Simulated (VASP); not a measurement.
Computed with PBE GGA, VASP's PBE PAW potentials (set 64) (plane waves; VASP 6.6.1).

The input files of a VASP run:

**POSCAR**
```
SnS2
1
    1.8221466395    -3.1560508412     0.0000000000
    1.8221466395     3.1560508412     0.0000000000
    0.0000000000     0.0000000000     6.8041440780
Sn S
1 2
Direct
  0.0000000000   0.0000000000   0.0000000000
  0.3333330000   0.6666670000   0.2173677671
  0.6666670000   0.3333330000   0.7826322329
```

**INCAR**
```
# general
SYSTEM  = SnS2
PREC    = Accurate
ENCUT   = 480   # plane-wave cut-off (eV)
LREAL   = .False.
LASPH   = .True.

# electronic loop
EDIFF   = 1E-7   # SCF stop (eV)
NELM    = 100   # most electronic steps
ALGO    = Normal   # blocked Davidson
LMAXMIX = 4

# smearing
ISMEAR  = 0   # Gaussian
SIGMA   = 0.05

# functional
GGA     = PE

# ions
ISIF    = 2   # forces and stress, cell fixed

# output
LWAVE   = .False.
LCHARG  = .False.
```

### KPOINTS
```
Automatic mesh
0
Gamma
8 8 4
0 0 0
```

POTCAR, in this order: Sn_d S (PBE.64 set). Program: vasp_std.

The run wrote:

**OSZICAR**
```
       N       E                     dE             d eps       ncg     rms          rms(c)
DAV:   1     0.203337277944E+03    0.20334E+03   -0.12118E+04  1191   0.165E+03
DAV:   2     0.891961231730E+01   -0.19442E+03   -0.19070E+03  1320   0.395E+02
DAV:   3    -0.129523840734E+02   -0.21872E+02   -0.21399E+02  1504   0.125E+02
DAV:   4    -0.136985798423E+02   -0.74620E+00   -0.74549E+00  1521   0.245E+01
DAV:   5    -0.137186020293E+02   -0.20022E-01   -0.20021E-01  1899   0.395E+00    0.858E+00
DAV:   6    -0.132300924998E+02    0.48851E+00   -0.11986E+00  1818   0.125E+01    0.624E+00
DAV:   7    -0.132039206260E+02    0.26172E-01   -0.32379E-01  1603   0.402E+00    0.186E+00
DAV:   8    -0.132025672420E+02    0.13534E-02   -0.31762E-02  1610   0.196E+00    0.652E-01
DAV:   9    -0.132029886766E+02   -0.42143E-03   -0.25694E-03  1544   0.430E-01    0.147E-01
DAV:  10    -0.132029836909E+02    0.49858E-05   -0.34310E-04  1723   0.170E-01    0.831E-02
DAV:  11    -0.132030386157E+02   -0.54925E-04   -0.86567E-05  1390   0.625E-02    0.178E-02
DAV:  12    -0.132030396800E+02   -0.10644E-05   -0.33475E-06  1746   0.145E-02    0.161E-02
DAV:  13    -0.132030418912E+02   -0.22112E-05   -0.46720E-06  1339   0.169E-02    0.416E-03
DAV:  14    -0.132030418843E+02    0.69208E-08   -0.22967E-07  1691   0.343E-03
   1 F= -.13203042E+02 E0= -.13203042E+02  d E =-.513223E-14
```

OUTCAR:
```
------------------------ aborting loop because EDIFF is reached ----------------------------------------
  FORCE on cell =-STRESS in cart. coord.  units (eV):
  Direction    XX          YY          ZZ          XY          YZ          ZX
  --------------------------------------------------------------------------------------
  Total        1.2660742      1.2660744      0.6057455      0.0000000     -0.0000000      0.0000000
  in kB       25.9202340     25.9202387     12.4013782      0.0000000     -0.0000000      0.0000000
  external PRESSURE =      21.4139503 kB  Pullay stress =       0.0000000 kB
  volume of cell :       78.26
      direct lattice vectors                 reciprocal lattice vectors
     1.822146640 -3.156050841  0.000000000     0.274401626 -0.158425838  0.000000000
     1.822146640  3.156050841  0.000000000     0.274401626  0.158425838  0.000000000
     0.000000000  0.000000000  6.804144078     0.000000000  0.000000000  0.146969257
  FREE ENERGIE OF THE ION-ELECTRON SYSTEM (eV)
  ---------------------------------------------------
  free  energy   TOTEN  =       -13.2030418843 eV

  energy  without entropy=      -13.2030418843  energy(sigma->0) =      -13.20304188
```
(Selected blocks of OUTCAR.)

File OUTCAR:
```
 val. band max:        3.0506896784   @ k =   0.1250   0.0000   0.2500

 cond. band min:       4.6006184097   @ k =   0.5000   0.0000   0.5000


 Fermi energy:         3.3053586640

 k-point     1 :       0.0000    0.0000    0.0000
  band No.  band energies     occupation
      1     -17.7457      2.00000
      2     -17.7457      2.00000
      3     -17.7004      2.00000
      4     -17.6742      2.00000
      5     -17.6742      2.00000
      6     -10.4954      2.00000
      7      -8.6745      2.00000
      8      -2.0781      2.00000
      9       2.5222      2.00000
     10       2.5699      2.00000
     11       2.5699      2.00000
     12       2.9401      2.00000
     13       2.9401      2.00000
     14       5.2938      0.00000
     15       6.9373      0.00000
     16       8.5754      0.00000
     17       8.5755      0.00000

 k-point     2 :       0.1250    0.0000    0.0000
  band No.  band energies     occupation
      1     -17.7552      2.00000
      2     -17.7363      2.00000
      3     -17.6935      2.00000
      4     -17.6805      2.00000
      5     -17.6737      2.00000
      6     -10.3211      2.00000
      7      -8.5481      2.00000
      8      -2.0900      2.00000
      9       1.4127      2.00000
     10       2.1226      2.00000
     11       2.2843      2.00000
     12       2.5683      2.00000
     13       3.0464      2.00000
     14       5.9241      0.00000
     15       7.5905      0.00000
     16       8.3806      0.00000
     17       8.9307      0.00000

 k-point     3 :       0.2500    0.0000    0.0000
  band No.  band energies     occupation
      1     -17.7820      2.00000
      2     -17.7187      2.00000
      3     -17.6972      2.00000
      4     -17.6711      2.00000
      5     -17.6672      2.00000
      6      -9.8212      2.00000
      7      -8.2399      2.00000
      8      -2.3841      2.00000
      9      -0.0775      2.00000
     10       1.1997      2.00000
     11       1.4573      2.00000
...
```

Without a dispersion term in the relaxation, distances and binding between the weakly bound layers, chains or molecules are unreliable, and so is what depends on them. Unless said otherwise, spin-orbit coupling is left out, though it shifts the bands of the heavy elements here.

The compound is SnS2 in the 1T layered structure. This cell was strained or had an atom moved on purpose.
